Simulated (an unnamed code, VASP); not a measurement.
# Cross-check of HfTeS between VASP and the unnamed code, part 2 of 2

Wanted: the spread between two codes on one cell, functional and k mesh. The cell is taken from a series of runs on this material, whose earlier steps may have relaxed, scaled, displaced or heated it; both programs get it as it stands.

VASP 6.6.1 and the unnamed code.

So far: Starting point; VASP: zone-centre phonons, PBEsol.

### Step 3. The unnamed code: zone-centre phonons, PBEsol

Level of this step: the unnamed code beside VASP: Kohn-Sham DFT, plane waves, PBEsol (unnamed code).

The unnamed code runs on its PAW soft_1 files.

The same cell, functional, mesh and smearing now go to the unnamed code, which takes its cutoff from its data sets.

Input file input.yaml:

```yaml
crystal:
  lattice:
    - [3.6597096532, 0.0, 0.0]
    - [-1.8298548266, 3.1694015302, 0.0]
    - [0.0, 0.0, 30.0]
  atoms:
    - { symbol: Hf, position: [0.0, 0.0, 0.3388495127] }
    - { symbol: S, position: [0.3333333333, 0.6666666667, 0.3835537213] }
    - { symbol: Te, position: [0.6666666667, 0.3333333333, 0.2742634326] }
  periodic: [true, true, false]
kpoints:
  mp_grid: { grid: [15, 15, 1] }
hamiltonian:
  xc: pbesol
  pseudopotentials: { kind: paw, paw: { folder: soft_1 }, xc_functional: pbe }
scf:
  occupations: { method: methfessel_paxton, width: 0.2 }
output:
  eigenvalues: true
phonons:
  method: dfpt
```

On the command line:

```
dft run input.yaml --threads 8 --pin off --max-ram 16384MiB --backend cpu --events-out ev --progress --plain --runs-dir out
```

Numbers of over 12 decimals in the logs are rounded to 6 here.

The program printed:

```text
Engine: dft, aarch64-unknown-linux-gnu
Pseudopotentials: kind: paw
Pseudopotential: Hf, paw, valence charge 26, recommended cutoff 420 eV (normal), soft_1/Hf.paw
Pseudopotential: S, paw, valence charge 6, recommended cutoff 420 eV (normal), soft_1/S.paw
Pseudopotential: Te, paw, valence charge 16, recommended cutoff 420 eV (normal), soft_1/Te.paw
Functional definition: PBEsol
  exchange = pbesol_x
  correlation = pbesol_c
Crystal: 3 atoms, lattice volume = 347.973 Å³
Basis set: ecut = 420 eV, 6749 PW (Γ), exchange–correlation on 50×50×432 points (8 copies of the dense FFT grid, shifted against one another)
Bands: 29, of which v1, the nominal top of the filled ones, is band 24 counted from 1 (23 counted from 0)
Symmetry: 6 space group operations
k-points: 64 of 225 (irreducible under 2 space group operations, time reversal used)
Non-local potential: Hf, projectors of the file, l = 0: 3, l = 1: 2, l = 2: 2, l = 3: 3
Non-local potential: S, projectors of the file, l = 0: 2, l = 1: 2, l = 2: 1
Non-local potential: Te, projectors of the file, l = 0: 2, l = 1: 2, l = 2: 2, l = 3: 1
PAW form: soft (Blöchl's): semilocal exchange-correlation on the pseudo side does not see the compensation charge
PAW frozen core: Hf, regenerated for the run's functional, and the local potential with it (the file was generated under x = pbe(κ = 0.804, μ = 0.219515), c = pbe(β = 0.066725))
PAW frozen core: S, regenerated for the run's functional, and the local potential with it (the file was generated under x = pbe(κ = 0.804, μ = 0.219515), c = pbe(β = 0.066725))
PAW frozen core: Te, regenerated for the run's functional, and the local potential with it (the file was generated under x = pbe(κ = 0.804, μ = 0.219515), c = pbe(β = 0.066725))
PAW one-centre angular grid: Hf, 590 points (default); XC on 64 Gauss nodes
PAW one-centre angular grid: S, 110 points (default); XC on 64 Gauss nodes
PAW one-centre angular grid: Te, 590 points (default); XC on 64 Gauss nodes
Initial density: superposition of atomic densities (neutral atoms: chi_scale 0, normalization atom)
Initial wavefunctions: pseudopotential atomic-orbital guess
Functional: x = pbesol(κ = 0.804, μ = 0.123457), c = pbesol(β = 0.046)
SCF iter   1: F=—  HF=-23389.281280 eV  |F-HF|=—  |Δ(HF+E_count)|=         —  Δρ=1.73e-2  dr2=1.67e0  ethr=3.10e-3  ⟨swp⟩=13.2  Hψ=12689  notcnv=0
preconditioner: auto → LDOS  [metal: Δε(μ)=0.096 eV  Ē_g=11.406 eV  σ=0.200 eV  W_gap=0.36  n_scr=18 (ndim 8)  ℏωp=10.9 eV  f_vac=0.758  D(μ)=0.66/eV (n_scr^D=4)  β→1.0]
SCF iter   2: F=—  HF=-23389.348119 eV  |F-HF|=—  |Δ(HF+E_count)|=   6.68e-2  S|Δr|=    0.00e0  Δρ=1.49e-2  dr2=2.56e0  ethr=3.10e-3  ⟨swp⟩=4.4  Hψ=4970  notcnv=0  defer=10
SCF iter   3: F=—  HF=-23388.840087 eV  |F-HF|=—  |Δ(HF+E_count)|=   5.08e-1  S|Δr|=    0.00e0  Δρ=3.77e-3  dr2=5.30e-1  ethr=3.10e-3  ⟨swp⟩=4.2  Hψ=5434  notcnv=0  defer=8
SCF iter   4: F=—  HF=-23388.783760 eV  |F-HF|=—  |Δ(HF+E_count)|=   5.63e-2  S|Δr|=    0.00e0  Δρ=1.52e-3  dr2=1.25e-2  ethr=1.10e-3  ⟨swp⟩=2.5  Hψ=3292  notcnv=0  defer=8
SCF iter   5: F=—  HF=-23388.786172 eV  |F-HF|=—  |Δ(HF+E_count)|=   2.41e-3  S|Δr|=    0.00e0  Δρ=8.12e-4  dr2=2.13e-3  ethr=2.61e-5  ⟨swp⟩=3.1  Hψ=4202  notcnv=0  defer=8
SCF iter   6: F=—  HF=-23388.784821 eV  |F-HF|=—  |Δ(HF+E_count)|=   1.35e-3  S|Δr|=    0.00e0  Δρ=3.04e-4  dr2=4.47e-4  ethr=4.44e-6  ⟨swp⟩=2.8  Hψ=4003  notcnv=0  defer=8
SCF iter   7: F=—  HF=-23388.784758 eV  |F-HF|=—  |Δ(HF+E_count)|=   6.36e-5  S|Δr|=    0.00e0  Δρ=1.18e-4  dr2=1.12e-4  ethr=9.31e-7  ⟨swp⟩=3.0  Hψ=3749  notcnv=0  defer=8
SCF iter   8: F=—  HF=-23388.784740 eV  |F-HF|=—  |Δ(HF+E_count)|=   1.81e-5  S|Δr|=    0.00e0  Δρ=3.54e-5  dr2=5.70e-6  ethr=2.33e-7  ⟨swp⟩=3.6  Hψ=4156  notcnv=0  defer=8
SCF iter   9: F=—  HF=-23388.784753 eV  |F-HF|=—  |Δ(HF+E_count)|=   1.34e-5  S|Δr|=    0.00e0  Δρ=8.97e-6  dr2=4.67e-7  ethr=1.19e-8  ⟨swp⟩=2.8  Hψ=3634  notcnv=0  defer=8
SCF iter  10: F=—  HF=-23388.784820 eV  |F-HF|=—  |Δ(HF+E_count)|=   6.73e-5  S|Δr|=    0.00e0  Δρ=1.76e-6  dr2=8.26e-9  ethr=9.72e-10  ⟨swp⟩=3.2  Hψ=3935  notcnv=0  defer=8
SCF iter  11: F=—  HF=-23388.784821 eV  |F-HF|=—  |Δ(HF+E_count)|=   6.26e-8  S|Δr|=    0.00e0  Δρ=5.72e-7  dr2=7.67e-10  ethr=1.72e-11  ⟨swp⟩=3.4  Hψ=4230  notcnv=0  defer=8
SCF iter  12: F=—  HF=-23388.784821 eV  |F-HF|=—  |Δ(HF+E_count)|=   1.17e-8  S|Δr|=    0.00e0  Δρ=1.43e-7  dr2=6.45e-11  ethr=1.60e-12  ⟨swp⟩=3.2  Hψ=4115  notcnv=0  defer=8
SCF iter  13: F=—  HF=-23388.784821 eV  |F-HF|=—  |Δ(HF+E_count)|=   3.31e-9  S|Δr|=    0.00e0  Δρ=4.19e-8  dr2=1.21e-11  ethr=1.00e-12  ⟨swp⟩=16.7  Hψ=15465  notcnv=0
SCF iter  14: F=-23388.784821 eV  HF=-23388.784821 eV  |F-HF|=8.00e-11  |Δ(HF+E_count)|=  3.06e-10  S|Δr|=    0.00e0  Δρ=1.20e-8  dr2=5.44e-13  ethr=1.00e-12  ⟨swp⟩=9.0  Hψ=10874  notcnv=0
SCF 1 converged in 14 iterations: F = -23388.784821 eV  dr2 = 5.44e-13
  greatest PAW one-centre occupation: 0.998 electrons in one spin orbital (limit 2), on the Te atom at site 2 (counted from 0), in its partial waves of l = 2
DFPT response loops at Γ: preconditioner auto → none (partly filled bands, converged f_vac=0.767); β = 0.50; Broyden in place of MSR1
SCF converged after 14 iterations
Stability not checked: this state was not tested for a lower state beside it, because cold or Methfessel-Paxton smearing, or corrected tetrahedra, fill the levels in a way that the test cannot read (fill_not_monotonic; see scf.lower_state_search)
Free energy (F): -23388.784821 eV
Harris-Foulkes:  -23388.784821 eV  (|F-HF|=8.00e-11)
Internal energy: -23388.786890 eV  (E = F + TS)
E sigma→0 (E₀):  -23388.785338 eV
Entropy (-TS):   0.002069 eV (0.690 meV/atom)
Fermi energy:    -4.718699 eV
Step filling:    the computed levels leave a gap of 0.0000 eV = 0.0 smearing widths at the electron count; against every level under it full and every level over it empty, smearing changes F+E_penalty+E_count by -6.95e-3 meV and its σ→0 estimate by -0.524 meV
--- Per-component energies (eV) ---
  E_band       = -1170.066791
  E_kinetic    = 686.765138
  E_local      = -118465.677285  (includes V_loc(G=0)·N_el)
  E_nonlocal   = 170.654906
  E_hartree    = 58673.457019
  E_xc         = -474.102199
  E_vxc        = -439.080276  (∫ρ·V_xc dr)
  E_paw        = -12763.320129  (= ΣΔE_a)
  E_vpaw       = -469.643519  (= ΣTr[D̂ρ^β])
  E_aug_tail   = 0.000181  (compensation charges beyond the density's cutoff)
  E_ewald      = 48781.747662
  E_core_change = 1.687817  (= ΣΔE_core)
  E_smearing   = 0.002069  (= −TS)
  E_closure    = -0.000000  (closes the sum)
  Σ components = -23388.784821   (vs F -23388.784821, Δ=0.00e0)
--- Band table (eV; the first three rows and the last of 64) ---
  k-point 0: bands = [... 20 lower, -8.2447, -7.0516, -4.1797, -4.1797, -3.7730, -3.7730, -3.3245, -1.1740, ... 1 higher]
  k-point 1: bands = [... 20 lower, -8.2298, -6.9212, -4.8165, -4.5102, -3.6889, -3.4272, -3.1094, -1.0244, ... 1 higher]
  k-point 2: bands = [... 20 lower, -8.1935, -6.7332, -5.7785, -4.9233, -3.8366, -2.9811, -2.8526, -1.0819, ... 1 higher]
  k-point 63: bands = [... 20 lower, -8.5513, -8.1265, -7.1861, -6.8038, -3.7961, -2.8414, -1.6559, -0.8899, ... 1 higher]
--- Phonons (Γ-DFPT): 6 representative perturbations + reference, on 64 of 225 k-points (Σ response iterations 31) ---
  k mesh reduced under 2 symmetry operations, with k and −k counted as one. Each operation leaves every solved perturbation unchanged. A smaller set is not used because it would not reduce the number of displacements times k-points to solve
  ASR residual: 2.683e-5 → 0.000e0 eV/Å²; symmetrization residual: 1.640e-5 eV/Å²
  ASR residual per site (eV/Å²): 8.28e-6 1.59e-5 2.68e-5
  Γ frequencies (cm⁻¹): 0.00 0.00 0.00 91.56 91.56 181.37 235.77 235.77 307.74
  non-analytic LO–TO correction: not included (Born effective charges unavailable; polar crystals: no LO–TO splitting at Γ)
```

Wall time 1.7 min (8 threads of Arm Neoverse V1, shared host); peak memory 2.5 GiB.

### Step 4. Differences

Known differences besides the potentials themselves: the unnamed code cuts the interaction across the vacuum, VASP repeats the sheet without a dipole correction; the data sets hold 48 valence electrons in the unnamed code (on its PAW soft_1 files) and 22 in VASP; the cutoff is 420 eV in the unnamed code and 500 eV in VASP; the unnamed code makes its cores anew for this functional, VASP keeps those of its PBE data sets. Total energies have different zeros and are not compared.

The two programs side by side:

| quantity | unnamed code | VASP | difference |
| --- | --- | --- | --- |
| optical mode 1 to 2 (cm⁻¹) | 91.6 | 91.1 | +0.45 % |
| optical mode 3 (cm⁻¹) | 181.4 | 181.7 | -0.19 % |
| optical mode 4 to 5 (cm⁻¹) | 235.8 | 235.5 | +0.11 % |
| optical mode 6 (cm⁻¹) | 307.7 | 308.5 | -0.25 % |

Modes are paired by rising frequency, not by their patterns, so a pair may set unlike modes beside each other; they are those without the splitting of longitudinal modes. Where the cell holds vacuum, a pressure given here is an average over it and none of the material.

### Step 5. Results

```yaml
r_m_s_difference_of_the_optical_zone_centre_modes_each_program_s_sorted_by_frequency_zone_centre_phonons_pbesol: 0.44 cm⁻¹
```

What this shows: The r.m.s. difference of the optical zone-centre modes, each program's sorted by frequency is 0.44 cm⁻¹ (zone-centre phonons, PBEsol). The data sets hold unlike numbers of valence electrons (48 in the unnamed code and 22 in VASP), so part of the differences may come from the potentials. How closely two codes agree says nothing of how well the functional describes the real material.

[Lines on the potential files, build, host, timing and source positions are cut from VASP's logs without a mark.]

[Logs are printed without paths, hosts, clocks, repeated set-up lines and the standing remarks that a program may print on its own settings, such as how far it seeks lower states.]

[Hosts, paths, dates, database ids (printed as entryN), source tags and the programs' standing remarks are cut or masked in the printed files.]

[VASP runs that did not converge can be left out without a line of their own.]
